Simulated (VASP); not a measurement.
# Vibrations of GaSb at several levels of theory, part 2 of 3

Aim: the vibrations of GaSb at the zone centre, at several levels of theory. The starting structure is a cell with measured lattice constants from the literature and the atomic positions of a computed structure of the Materials Project.

VASP 6.6.1.

Results so far: LDA T2 226.8 cm⁻¹; LDA at the measured cell T2 213.5 cm⁻¹.

### 4. Modes with PBEsol

Level of this step: PBEsol; plane waves and PAW (Sb, Ga_d) (VASP).

PBEsol restores the gradient expansion of exchange and is tuned for the cells of solids. The cell comes from a relaxation at this level, not shown (57.09 Å³).

The input, INCAR:

```
SYSTEM = GaSb
PREC = Accurate
ENCUT = 450
EDIFF = 1E-08
NELM = 100
ISMEAR = 0
SIGMA = 0.03
LREAL = .FALSE.
ALGO = Normal
GGA = PS
NBANDS = 15
LORBIT = 11
LWAVE = .FALSE.
LCHARG = .FALSE.
KPAR = 4
IBRION = 8
LEPSILON = .TRUE.
LPEAD = .TRUE.
ISIF = 2
```

The input, POSCAR:

```
GaSb
1.0
    0.0000000000      3.0561581132      3.0561581132
    3.0561581132      0.0000000000      3.0561581132
    3.0561581132      3.0561581132      0.0000000000
Sb Ga
1 1
Direct
    0.2500000000      0.2500000000      0.2500000000
    0.0000000000      0.0000000000      0.0000000000
```

The input, KPOINTS:

```
Automatic mesh
0
Gamma
10 10 10
0 0 0
```

The projector-augmented-wave data sets are Sb and Ga_d (PBE family, release 64).

Run with:

```console
mpirun -np 4 vasp_std
```

What it wrote:

```text
[banner, memory and clock lines left out]
running    4 mpi-ranks, on    1 nodes
[...]
|                                                                             |
|               ----> ADVICE to this user running VASP <----                  |
|                                                                             |
|     You enforced a specific xc type in the INCAR file but a different       |
|     [... a line on the potential file left out ...]
|     I HOPE YOU KNOW WHAT YOU ARE DOING!                                     |
|                                                                             |

 LDA part: xc-table for (Slater+PW92), standard interpolation
 POSCAR, INCAR and KPOINTS ok, starting setup
[...]
entering main loop
       N       E                     dE             d eps       ncg     rms          rms(c)
DAV:   1     0.753820571809E+02    0.75382E+02   -0.80881E+03  1434   0.133E+03
DAV:   2    -0.263894461048E+01   -0.78021E+02   -0.75550E+02  1648   0.281E+02
[...]
RMM:  11    -0.256647176612E-01    0.56864E-08    0.13139E-09 10476   0.273E-05    0.431E-06
 first order change of Fermi-energy   0.29167E-03
 force on displaced ion       1 direction 1 :  -7.580  -0.000  -0.000
 Born effective charge ion    1 direction 1 :   5.774   0.000   0.000
 Linear response progress:
  Degree of freedom:   2/  2
       N       E                     dE             d eps       ncg     rms          rms(c)
RMM:   1    -0.166057487808E+00   -0.16606E+00    0.64324E-02  6386   0.799E+00
RMM:   2    -0.164885232830E+00    0.11723E-02   -0.27067E-02  9579   0.132E+00    0.397E-02
RMM:   3    -0.164937567814E+00   -0.52335E-04   -0.30178E-03  9951   0.401E-01    0.274E-02
RMM:   4    -0.164864423233E+00    0.73145E-04   -0.16580E-03 10795   0.181E-01    0.117E-02
[...]
RMM:  13    -0.164830801133E+00   -0.10755E-06    0.22903E-07 10334   0.129E-04    0.280E-06
RMM:  14    -0.164830787936E+00    0.13197E-07   -0.64955E-08 10286   0.729E-05    0.401E-06
RMM:  15    -0.164830789115E+00   -0.11786E-08    0.81075E-08 10630   0.446E-05    0.167E-06
 first order change of Fermi-energy   0.10271E-03
 force on displaced ion       2 direction 1 :  -7.588  -0.000  -0.000
 Born effective charge ion    2 direction 1 :   4.591   0.000   0.000
 Born effective charges drift removed
 Linear response finished
```

The job ended after 70 s (4 MPI ranks of AMD EPYC 9R45, shared host; peak memory 1.9 GiB).

Parts of OUTCAR (step 4):

```text
  Total        0.0020953      0.0020953      0.0020953      0.0000000      0.0000000     -0.0000000
  in kB        0.0588043      0.0588043      0.0588043      0.0000000      0.0000000     -0.0000000
  external PRESSURE =       0.0588043 kB  Pullay stress =       0.0000000 kB

 POSITION                                       TOTAL-FORCE (eV/Angst)
 -----------------------------------------------------------------------------------
      1.52808      1.52808      1.52808        -0.000000     -0.000000     -0.000000
      0.00000      0.00000      0.00000         0.000000      0.000000      0.000000
 -----------------------------------------------------------------------------------
    total drift:                                0.000000      0.000000      0.000000

 MACROSCOPIC STATIC DIELECTRIC TENSOR IONIC CONTRIBUTION
 ------------------------------------------------------
           0.146226    -0.000000    -0.000000
          -0.000000     0.146226    -0.000000
          -0.000000    -0.000000     0.146226
 ------------------------------------------------------

[... 2 parts as in an earlier step ...]

[... 1 further part left out ...]
```

The dielectric tensor of 1.00 in OUTCAR stands for a response that wasn't computed and is no result; nor are the Born charges and the ionic part that rest on it.

With PBEsol the mode is T2 215.7 cm⁻¹, -11.1 cm⁻¹ from LDA.

### 5. Modes with PBE

PBE, the usual starting point, adds the gradient of the density. The cell comes from a relaxation at this level, not shown (60.01 Å³).

Changes to INCAR since step 4:

```diff
@@ -9,3 +9,3 @@
 ALGO = Normal
-GGA = PS
+GGA = PE
 NBANDS = 15
```

The input, POSCAR:

```
GaSb
1.0
    0.0000000000      3.1074682927      3.1074682927
    3.1074682927      0.0000000000      3.1074682927
    3.1074682927      3.1074682927      0.0000000000
Sb Ga
1 1
Direct
    0.2500000000      0.2500000000      0.2500000000
    0.0000000000      0.0000000000      0.0000000000
```

KPOINTS is that of step 4.

Run with:

```console
mpirun -np 4 vasp_std
```

What it wrote:

```text
[banner, memory and clock lines left out]
running    4 mpi-ranks, on    1 nodes
[...]
LDA part: xc-table for (Slater+PW92), standard interpolation
 POSCAR, INCAR and KPOINTS ok, starting setup
[...]
entering main loop
       N       E                     dE             d eps       ncg     rms          rms(c)
DAV:   1     0.774039785494E+02    0.77404E+02   -0.80491E+03  1418   0.133E+03
DAV:   2    -0.146183092836E+01   -0.78866E+02   -0.76315E+02  1585   0.285E+02
DAV:   3    -0.731292982421E+01   -0.58511E+01   -0.58363E+01  1669   0.649E+01
DAV:   4    -0.741630406407E+01   -0.10337E+00   -0.10335E+00  1727   0.979E+00
[...]
DAV:  13    -0.736937331846E+01    0.19110E-06   -0.68232E-08  1711   0.276E-03    0.172E-04
DAV:  14    -0.736937336243E+01   -0.43964E-07   -0.13906E-08  1635   0.852E-04    0.776E-05
DAV:  15    -0.736937336761E+01   -0.51859E-08   -0.57860E-10  1314   0.189E-04
   1 F= -.73693734E+01 E0= -.73693502E+01  d E =-.462787E-04
 Linear response reoptimize wavefunctions to high precision
[...]
RMM:  11    -0.256973019648E-01    0.34648E-08    0.70726E-09 10720   0.378E-05    0.550E-06
 first order change of Fermi-energy   0.26244E-03
 force on displaced ion       1 direction 1 :  -6.845   0.000   0.000
 Born effective charge ion    1 direction 1 :   5.773   0.000   0.000
 Linear response progress:
  Degree of freedom:   2/  2
       N       E                     dE             d eps       ncg     rms          rms(c)
RMM:   1    -0.165399208386E+00   -0.16540E+00    0.59348E-02  6388   0.787E+00
RMM:   2    -0.164541300532E+00    0.85791E-03   -0.26859E-02  9504   0.130E+00    0.384E-02
RMM:   3    -0.164559459820E+00   -0.18159E-04   -0.31400E-03  9935   0.404E-01    0.254E-02
RMM:   4    -0.164435766659E+00    0.12369E-03   -0.13733E-03 10788   0.186E-01    0.117E-02
[...]
RMM:  14    -0.164424298264E+00   -0.51033E-07    0.12760E-07 10769   0.967E-05    0.119E-06
RMM:  15    -0.164424320264E+00   -0.21999E-07    0.54979E-08 11029   0.668E-05    0.230E-07
RMM:  16    -0.164424318865E+00    0.13990E-08    0.33804E-08 10327   0.511E-05    0.801E-07
 first order change of Fermi-energy  -0.95828E-05
 force on displaced ion       2 direction 1 :  -6.861  -0.000  -0.000
 Born effective charge ion    2 direction 1 :   4.579   0.000   0.000
 Born effective charges drift removed
 Linear response finished
```

Run time: 73 s. Hardware: 4 MPI ranks; peak memory 2 GiB.

Parts of OUTCAR (step 5):

```text
  Total       -0.0018662     -0.0018662     -0.0018662      0.0000000      0.0000000      0.0000000
  in kB       -0.0498212     -0.0498212     -0.0498212      0.0000000      0.0000000      0.0000000
  external PRESSURE =      -0.0498212 kB  Pullay stress =       0.0000000 kB

 POSITION                                       TOTAL-FORCE (eV/Angst)
 -----------------------------------------------------------------------------------
      1.55373      1.55373      1.55373         0.000000      0.000000      0.000000
      0.00000      0.00000      0.00000        -0.000000     -0.000000     -0.000000
 -----------------------------------------------------------------------------------
    total drift:                                0.000002      0.000002      0.000001

 MACROSCOPIC STATIC DIELECTRIC TENSOR IONIC CONTRIBUTION
 ------------------------------------------------------
           0.156745     0.000000     0.000000
           0.000000     0.156745    -0.000000
           0.000000    -0.000000     0.156745
 ------------------------------------------------------

[... 2 parts as in an earlier step ...]

[... 1 further part left out ...]
```

The dielectric tensor of 1.00 in OUTCAR stands for a response that wasn't computed and is no result; nor are the Born charges and the ionic part that rest on it.

With PBE the mode is T2 205.1 cm⁻¹, -21.7 cm⁻¹ from LDA.

### 6. Modes with PBEsol + D3(BJ)

D3 with Becke-Johnson damping keeps a finite attraction at short range. The cell comes from a relaxation at this level, not shown (55.17 Å³).

The input, INCAR:

```
SYSTEM = GaSb
PREC = Accurate
ENCUT = 450
EDIFF = 1E-08
NELM = 100
ISMEAR = 0
SIGMA = 0.03
LREAL = .FALSE.
ALGO = Normal
GGA = PS
IVDW = 12
NBANDS = 15
LORBIT = 11
LWAVE = .FALSE.
LCHARG = .FALSE.
KPAR = 4
IBRION = 6
NFREE = 2
POTIM = 0.015
NSW = 1
ISIF = 2
```

The input, POSCAR:

```
GaSb
1.0
    0.0000000000      3.0214363320      3.0214363320
    3.0214363320      0.0000000000      3.0214363320
    3.0214363320      3.0214363320      0.0000000000
Sb Ga
1 1
Direct
    0.2500000000      0.2500000000      0.2500000000
    0.0000000000      0.0000000000      0.0000000000
```

KPOINTS is that of step 5.

Run with:

```console
mpirun -np 4 vasp_std
```

What it wrote:

```text
[banner, memory and clock lines left out]
running    4 mpi-ranks, on    1 nodes
[...]
[... a notice as in an earlier step ...]

 LDA part: xc-table for (Slater+PW92), standard interpolation
 POSCAR, INCAR and KPOINTS ok, starting setup
[...]
entering main loop
       N       E                     dE             d eps       ncg     rms          rms(c)
DAV:   1     0.780326312017E+02    0.78033E+02   -0.82218E+03  1410   0.138E+03
DAV:   2    -0.212237400405E+01   -0.80155E+02   -0.77080E+02  1592   0.292E+02
DAV:   3    -0.813853259356E+01   -0.60162E+01   -0.59971E+01  1676   0.660E+01
DAV:   4    -0.824688848479E+01   -0.10836E+00   -0.10834E+00  1727   0.101E+01
[...]
DAV:  14    -0.814074737211E+01   -0.38697E-07   -0.41058E-09  1412   0.946E-04    0.145E-04
DAV:  15    -0.814074738433E+01   -0.12217E-07   -0.93815E-10  1055   0.383E-04    0.761E-05
DAV:  16    -0.814074738086E+01    0.34634E-08   -0.18639E-10   908   0.172E-04
   1 F= -.88124677E+01 E0= -.88124677E+01  d E =-.894920E-12
[... from here on, the cycles between the ionic steps are left out ...]
   2 F= -.88114860E+01 E0= -.88114860E+01  d E =-.154337E-09
   3 F= -.88114861E+01 E0= -.88114861E+01  d E =-.154366E-09
   4 F= -.88114941E+01 E0= -.88114941E+01  d E =-.154326E-09
   5 F= -.88114940E+01 E0= -.88114940E+01  d E =-.154145E-09
 Finite differences progress:
  Degree of freedom:   2/  2
  Displacement:        2/  2
  Total:               4/  4
```

Wall time 44 s (4 MPI ranks); peak memory 1.3 GiB.

From OUTCAR (step 6):

```text
 Edisp (eV)   -0.67172

 Edisp (eV)   -0.67172

  Total       0.00025     0.00282     0.00282     0.00000    -0.12442     0.00000
  in kB       0.00717     0.08188     0.08188     0.00000    -3.61340     0.00000
  external pressure =        0.06 kB  Pullay stress =        0.00 kB

 POSITION                                       TOTAL-FORCE (eV/Angst)
 -----------------------------------------------------------------------------------
      1.51072      1.51072      1.51072        -0.130450      0.000000      0.000000
     -0.01500      0.00000      0.00000         0.130450     -0.000000     -0.000000
 -----------------------------------------------------------------------------------
    total drift:                               -0.000883     -0.000002     -0.000001

  FREE ENERGIE OF THE ION-ELECTRON SYSTEM (eV)
  ---------------------------------------------------
  free  energy   TOTEN  =        -8.8114939507 eV

  energy  without entropy=       -8.8114939505  energy(sigma->0) =       -8.81149395

[... 1 part as in an earlier step ...]

[... 2 further parts left out ...]
[key lines of the parts left out:]
E-fermi :   5.2684
```

The last energy, forces and stress in OUTCAR belong to the last displaced cell, not to that of POSCAR.

With PBEsol + D3(BJ) the mode is T2 231.1 cm⁻¹, +4.3 cm⁻¹ from LDA.

### 7. Modes with r2SCAN

r2SCAN adds the kinetic-energy density, costs more than a GGA and is run with LASPH. The cell comes from a relaxation at this level, not shown (57.68 Å³).

Changes to INCAR since step 6:

```diff
@@ -9,4 +9,4 @@
 ALGO = Normal
-GGA = PS
-IVDW = 12
+METAGGA = R2SCAN
+LASPH = .TRUE.
 NBANDS = 15
```

The input, POSCAR:

```
GaSb
1.0
    0.0000000000      3.0666107404      3.0666107404
    3.0666107404      0.0000000000      3.0666107404
    3.0666107404      3.0666107404      0.0000000000
Sb Ga
1 1
Direct
    0.2500000000      0.2500000000      0.2500000000
    0.0000000000      0.0000000000      0.0000000000
```

KPOINTS is that of step 6.

Run with:

```console
mpirun -np 4 vasp_std
```

What it wrote:

```text
[banner, memory and clock lines left out]
running    4 mpi-ranks, on    1 nodes
[...]
[... a notice as in an earlier step ...]

 LDA part: xc-table for (None), standard interpolation
 POSCAR, INCAR and KPOINTS ok, starting setup
[...]
entering main loop
       N       E                     dE             d eps       ncg     rms          rms(c)
DAV:   1     0.474110723998E+02    0.47411E+02   -0.83702E+03  1426   0.138E+03
DAV:   2    -0.332616069028E+02   -0.80673E+02   -0.78191E+02  1585   0.297E+02
DAV:   3    -0.393326722183E+02   -0.60711E+01   -0.60383E+01  1739   0.672E+01
DAV:   4    -0.394363713553E+02   -0.10370E+00   -0.10368E+00  1664   0.986E+00
[...]
DAV:  15    -0.376045246029E+02   -0.35519E-06   -0.30294E-08  1794   0.268E-03    0.252E-04
DAV:  16    -0.376045246259E+02   -0.22979E-07   -0.14363E-08  1020   0.225E-03    0.359E-05
DAV:  17    -0.376045246175E+02    0.83919E-08   -0.66748E-10   929   0.291E-04
   1 F= -.37604525E+02 E0= -.37604525E+02  d E =-.105831E-12
[... from here on, the cycles between the ionic steps are left out ...]
   2 F= -.37603595E+02 E0= -.37603595E+02  d E =-.452471E-17
   3 F= -.37603596E+02 E0= -.37603596E+02  d E =-.449326E-17
   4 F= -.37603535E+02 E0= -.37603535E+02  d E =-.462896E-17
   5 F= -.37603532E+02 E0= -.37603532E+02  d E =-.465724E-17
 Finite differences progress:
  Degree of freedom:   2/  2
  Displacement:        2/  2
  Total:               4/  4
```

It took 3.5 min on 4 MPI ranks; peak memory 1.2 GiB.

OUTCAR, selected parts (step 7):

```text
  Total        0.0015188      0.0076236      0.0076236      0.0000000     -0.1031712      0.0000000
  in kB        0.0421886      0.2117692      0.2117692      0.0000000     -2.8659125      0.0000000
  external PRESSURE =       0.1552423 kB  Pullay stress =       0.0000000 kB

 POSITION                                       TOTAL-FORCE (eV/Angst)
 -----------------------------------------------------------------------------------
      1.53331      1.53331      1.53331        -0.127191      0.000000      0.000000
     -0.01500      0.00000      0.00000         0.127191     -0.000000     -0.000000
 -----------------------------------------------------------------------------------
    total drift:                                0.007664     -0.000010     -0.000010

  FREE ENERGIE OF THE ION-ELECTRON SYSTEM (eV)
  ---------------------------------------------------
  free  energy   TOTEN  =       -37.6035315925 eV

  energy  without entropy=      -37.6035315925  energy(sigma->0) =      -37.60353159

[... 1 part as in an earlier step ...]

[... 2 further parts left out ...]
[key lines of the parts left out:]
E-fermi :   4.8396
```

With r2SCAN the mode is T2 226.7 cm⁻¹, -0.1 cm⁻¹ from LDA.

### 8. Modes with r2SCAN + rVV10

rVV10 adds a nonlocal correlation energy for dispersion. The cell comes from a relaxation at this level, not shown (57.02 Å³).

Changes to INCAR since step 7:

```diff
@@ -10,2 +10,6 @@
 METAGGA = R2SCAN
+LUSE_VDW = .TRUE.
+IVDW_NL = 2
+BPARAM = 11.95
+CPARAM = 0.0093
 LASPH = .TRUE.
```

The input, POSCAR:

```
GaSb
1.0
    0.0000000000      3.0549203385      3.0549203385
    3.0549203385      0.0000000000      3.0549203385
    3.0549203385      3.0549203385      0.0000000000
Sb Ga
1 1
Direct
    0.2500000000      0.2500000000      0.2500000000
    0.0000000000      0.0000000000      0.0000000000
```

KPOINTS is that of step 7.

Run with:

```console
mpirun -np 4 vasp_std
```

What it wrote:

```text
[banner, memory and clock lines left out]
running    4 mpi-ranks, on    1 nodes
[...]
|                                                                             |
|               ----> ADVICE to this user running VASP <----                  |
|                                                                             |
|     You have switched on vdW-DFT.                                           |
|     This routine was written and supplied by Jiri Klimes. We recommend      |
|     that you carefully read and cite the following publications:            |
|       J. Klimes, D.R. Bowler, A. Michelides                                 |
|          J. Phys.: Cond Matt. 22 022201 (2010)                              |
|       J. Klimes, D.R. Bowler, A. Michelides                                 |
|          Phys. Rev. B. 83, 195131 (2011)                                    |
|     and references therein.                                                 |
|                                                                             |

[...]
DAV:  16    -0.369829931981E+02   -0.11253E-06   -0.12239E-08  1048   0.199E-03    0.264E-05
Total rVV10 correction in eV:      0.6191435    23.6219133
Total rVV10 correction in eV:      0.6191435    23.6219133
Total rVV10 correction in eV:      0.6191435    23.6219133
Total rVV10 correction in eV:      0.6191435    23.6219133
DAV:  17    -0.369829931943E+02    0.38126E-08   -0.12649E-09   866   0.441E-04
Total rVV10 correction in eV:      0.6191436    23.6219133
Total rVV10 correction in eV:      0.6191436    23.6219133
Total rVV10 correction in eV:      0.6191436    23.6219133
Total rVV10 correction in eV:      0.6191436    23.6219133
Total rVV10 correction in eV:      0.6191435    23.6219133
Total rVV10 correction in eV:      0.6191435    23.6219133
Total rVV10 correction in eV:      0.6191435    23.6219133
Total rVV10 correction in eV:      0.6191435    23.6219133
   1 F= -.36982993E+02 E0= -.36982993E+02  d E =-.103657E-15
[... from here on, the cycles between the ionic steps are left out ...]
   2 F= -.36982040E+02 E0= -.36982040E+02  d E =-.108246E-10
   3 F= -.36982041E+02 E0= -.36982041E+02  d E =-.109180E-10
   4 F= -.36981984E+02 E0= -.36981984E+02  d E =-.109056E-10
   5 F= -.36981981E+02 E0= -.36981981E+02  d E =-.108380E-10
 Finite differences progress:
  Degree of freedom:   2/  2
  Displacement:        2/  2
  Total:               4/  4
```

Wall time 4.5 min (4 MPI ranks); peak memory 1.5 GiB; 18 min of CPU time.

[end of part 2 of 3]

[Lines on the potential files, build, host, timing and source positions are cut from VASP's logs without a mark.]

[Logs are printed without paths, hosts, clocks, repeated set-up lines and the standing remarks that a program may print on its own settings, such as how far it seeks lower states.]

[Hosts, paths, dates, database ids (printed as entryN), source tags and the programs' standing remarks are cut or masked in the printed files.]
